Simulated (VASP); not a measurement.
VASP runs on ReS2 share one base input (PBE GGA, plane waves, VASP's PBE PAW potentials (set 64)) and change the settings named in each case.

File KPOINTS:
```
K-points
0
Gamma
  12 12 1
0 0 0
```

### INCAR
```
! general
SYSTEM  = ReS2
PREC    = Accurate
ENCUT   = 300   ! plane-wave cut-off (eV)
LREAL   = .FALSE.   ! projection in real space or not
LASPH   = .TRUE.

! electronic loop
EDIFF   = 1E-6   ! SCF stop (eV)
NELM    = 100
ALGO    = Normal   ! blocked Davidson
LMAXMIX = 6   ! l cut-off of mixed one-centre charges

! smearing
ISMEAR  = 0   ! Gaussian
SIGMA   = 0.136

! functional
GGA     = PE

! ions
ISIF    = 2

! output
LWAVE   = .FALSE.
LCHARG  = .FALSE.
```

File POSCAR:
```
ReS2
1
    3.2143340000     0.0000000000     0.0000000000
   -1.6071670000     2.7836950000     0.0000000000
    0.0000000000     0.0000000000    17.0339770000
Re S
1 2
Direct
  0.6666670000   0.3333330000   0.5000000000
  0.3333330000   0.6666670000   0.4109430000
  0.3333330000   0.6666670000   0.5890570000
```

POTCAR, in this order: Re S (PBE.64 set). Program: vasp_std.

```json
[
 {"change": "base run", "E(σ→0) (eV/atom)": "-7.1131", "largest force (eV/Å)": "0.094", "−TS (eV)": "-0.0440"},
 {"change": "GGA = PS", "E(σ→0) (eV/atom)": "-7.6453", "largest force (eV/Å)": "0.463", "−TS (eV)": "-0.0441"},
 {"change": "GGA_COMPAT = .FALSE., LNONCOLLINEAR = .TRUE., LSORBIT = .TRUE., MAGMOM = 0.0 0.0 0.0 0.0 0.0 0.0 0.0 0.0 0.0, program vasp_ncl", "E(σ→0) (eV/atom)": "-7.2243", "largest force (eV/Å)": "0.015", "−TS (eV)": "-0.0314"},
 {"change": "KPOINTS 4×4×1 Γ-centred mesh", "E(σ→0) (eV/atom)": "-7.0926", "largest force (eV/Å)": "0.219", "−TS (eV)": "-0.0369"}
]
```
 Energies of different potentials or functionals have different zeros.  The cell holds a wide vacuum, so values per volume refer to the whole cell. Unless said otherwise, spin-orbit coupling is left out, though it shifts the bands of the heavy elements here.

Left out are runs that ran out of time, are held back, or changed the cell or the kind of run, fixed moments of cells without a moment, rows past the twelfth, gaps on odd meshes, pressures of charged cells and columns that move by less than the noise.

The cell is a hypothetical single layer of ReS2 with vacuum, in the undistorted 1H structure (trigonal prismatic Re, P-6m2), which comes out metallic here. Real ReS2 has a distorted 1T structure with Re–Re bonding and is a semiconductor. The atoms were held fixed, and no magnetic state was tried.
